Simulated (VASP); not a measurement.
Computed with PBE GGA, VASP's PBE PAW potentials (set 64) (plane waves; VASP).

VASP input:

**POSCAR**
```
PdF2
1
    2.4562010000     0.0000000000     0.0000000000
   -1.2281020000     2.1271330000     0.0000000000
    0.0000000000     0.0000000000     9.5536230000
Pd F
2 4
Direct
  0.3333330000   0.6666670000   0.2500000000
  0.6666670000   0.3333330000   0.7500000000
  0.3333330000   0.6666670000   0.6275000000
  0.6666670000   0.3333330000   0.1275000000
  0.6666670000   0.3333330000   0.3725000000
  0.3333330000   0.6666670000   0.8725000000
```

INCAR:
```
SYSTEM=PdF2
PREC=Accurate; ENCUT=400; LREAL=.FALSE.
LASPH=.TRUE.
EDIFF=1E-6; NELM=100; ALGO=Normal
LMAXMIX=4
ISMEAR=-1; SIGMA=0.136
GGA=PE
ISIF=2
LWAVE=.FALSE.; LCHARG=.FALSE.
```

### KPOINTS
```
Automatic mesh
0
Gamma
10 10 3
0 0 0
```

POTCAR, in this order: Pd F (PBE.64 set). Program: vasp_std.

Output

OSZICAR:
```
       N       E                     dE             d eps       ncg     rms          rms(c)
DAV:   1     0.390309854605E+03    0.39031E+03   -0.25320E+04  1568   0.147E+03
DAV:   2     0.128450344370E+02   -0.37746E+03   -0.36372E+03  1696   0.407E+02
DAV:   3    -0.642195442320E+01   -0.19267E+02   -0.18933E+02  1736   0.100E+02
DAV:   4    -0.660380186702E+01   -0.18185E+00   -0.18170E+00  1692   0.100E+01
DAV:   5    -0.660681761199E+01   -0.30157E-02   -0.30155E-02  1744   0.120E+00    0.893E+01
DAV:   6    -0.389044686304E+01    0.27164E+01   -0.10462E+01  1700   0.365E+01    0.553E+01
DAV:   7    -0.399134558371E+01   -0.10090E+00   -0.48451E+00  1720   0.274E+01    0.893E+00
DAV:   8    -0.359016472125E+01    0.40118E+00   -0.88933E-01  1708   0.122E+01    0.163E+00
DAV:   9    -0.358371993977E+01    0.64448E-02   -0.11521E-01  1748   0.277E+00    0.879E-01
DAV:  10    -0.358178623531E+01    0.19337E-02   -0.78420E-03  1660   0.102E+00    0.296E-01
DAV:  11    -0.358181409997E+01   -0.27865E-04   -0.14612E-03  1644   0.377E-01    0.126E-01
DAV:  12    -0.358178081932E+01    0.33281E-04   -0.20843E-04  1704   0.130E-01    0.870E-02
DAV:  13    -0.358177628416E+01    0.45352E-05   -0.44466E-05  1724   0.791E-02    0.356E-02
DAV:  14    -0.358177373116E+01    0.25530E-05   -0.60337E-06  1672   0.285E-02    0.420E-03
DAV:  15    -0.358177373060E+01    0.56116E-09   -0.73406E-07   800   0.708E-03
   1 F= -.35817737E+01 E0= -.33961636E+01  d E =-.371220E+00
```

OUTCAR:
```
------------------------ aborting loop because EDIFF is reached ----------------------------------------
  FORCE on cell =-STRESS in cart. coord.  units (eV):
  Direction    XX          YY          ZZ          XY          YZ          ZX
  --------------------------------------------------------------------------------------
  Total       74.0073833     74.0074207     63.2949644     -0.0000522      0.0000000      0.0000000
  in kB     2375.5215964   2375.5227963   2031.6696543     -0.0016752      0.0000000      0.0000000
  external PRESSURE =    2260.9046823 kB  Pullay stress =       0.0000000 kB
  volume of cell :       49.91
      direct lattice vectors                 reciprocal lattice vectors
     2.456201000  0.000000000  0.000000000     0.407132804  0.235058462  0.000000000
    -1.228102000  2.127133000  0.000000000     0.000000000  0.470116349  0.000000000
     0.000000000  0.000000000  9.553623000     0.000000000  0.000000000  0.104672332
 POSITION                                       TOTAL-FORCE (eV/Angst)
 -----------------------------------------------------------------------------------
     -0.00000      1.41809      2.38841         0.000000     -0.000000     -0.000000
      1.22810      0.70904      7.16522        -0.000000      0.000000     -0.000000
     -0.00000      1.41809      5.99490         0.000000     -0.000000    -13.953892
      1.22810      0.70904      1.21809         0.000000     -0.000000    -13.953892
      1.22810      0.70904      3.55872        -0.000000      0.000000     13.953892
     -0.00000      1.41809      8.33554        -0.000000     -0.000000     13.953892
 -----------------------------------------------------------------------------------
    total drift:                               -0.001236      0.000714     -0.000004
  FREE ENERGIE OF THE ION-ELECTRON SYSTEM (eV)
  ---------------------------------------------------
  free  energy   TOTEN  =        -3.5817737306 eV

  energy  without entropy=       -3.2105533720  energy(sigma->0) =       -3.39616355
```
(Selected blocks of OUTCAR.)

### OUTCAR
```
 val. band max:       10.2007778589   @ k =   0.3000   0.3000   0.3333

 cond. band min:      10.2119526087   @ k =   0.5000   0.0000   0.0000


 Fermi energy:        10.2095582652

 k-point     1 :       0.0000    0.0000    0.0000
  band No.  band energies     occupation
      1     -18.2917      2.00000
      2     -18.1324      2.00000
      3     -17.0548      2.00000
      4     -16.8396      2.00000
      5      -2.1279      2.00000
      6      -1.4231      2.00000
      7       1.0103      2.00000
      8       1.0103      2.00000
      9       1.0264      2.00000
     10       1.0265      2.00000
     11       1.8031      2.00000
     12       2.2179      2.00000
     13       2.2180      2.00000
     14       2.2514      2.00000
     15       2.2514      2.00000
     16       3.2613      2.00000
     17       5.5696      2.00000
     18       6.1230      2.00000
     19       8.0618      2.00000
     20       8.0618      2.00000
     21       8.1027      2.00000
     22       8.1027      2.00000
     23       9.0343      1.99965
     24       9.0344      1.99965
     25       9.0374      1.99964
     26       9.0375      1.99964
     27      13.2893      0.00000
     28      14.0243      0.00000

 k-point     2 :       0.1000   -0.0000    0.0000
  band No.  band energies     occupation
      1     -18.1614      2.00000
      2     -18.0058      2.00000
      3     -17.0429      2.00000
      4     -16.8443      2.00000
      5      -1.9111      2.00000
      6      -1.1982      2.00000
      7       0.7059      2.00000
      8       0.7334      2.00000
      9       1.1764      2.00000
     10       1.2062      2.00000
     11       1.2279      2.00000
     12       1.7467      2.00000
     13       1.9899      2.00000
     14       2.0285      2.00000
     15       2.6688      2.00000
     16       3.3885      2.00000
     17       5.4373      2.00000
     18       5.7315      2.00000
     19       8.0369      2.00000
     20       8.0990      2.00000
...
```

At this cut-off the stress carries a Pulay error, which pulls relaxed volumes low.

The structure was generated: PdF2 was put into an ordered model structure, which need not be its known phase. The cell was not relaxed, and its volume is 5.9 % below that of the generated start. It is far too small for ambient conditions: the pressure is about 226 GPa. The run is not spin-polarised, so a magnetic state, which Pd(II) fluorides can have, was not tried.
